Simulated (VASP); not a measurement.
```
CeO2
1.0
   -0.04098     2.73182     2.73182
    2.73182    -0.04098     2.73182
    2.69085     2.69085     0.00000
Ce O
1 2
Direct
  0.00000   0.00000   0.00000
  0.25000   0.25000   0.25000
  0.75000   0.75000   0.75000
```

Calculation: PBE GGA, VASP's PBE PAW potentials (set 64) (plane waves; VASP). Run with 600 eV cut-off, 6×6×6 Γ-centred mesh, Gaussian smearing of 0.050 eV, potentials Ce O.

Q: Predict the energy per atom (σ→0).

A: 
The energy per atom (σ→0) is -8.743 eV/atom.

Total energies compare only between runs with the same potentials, cut-off and functional.

The compound is CeO2 in the fluorite structure. This cell was strained or had an atom moved on purpose. The run is not spin-polarised, so no magnetic state was tried.
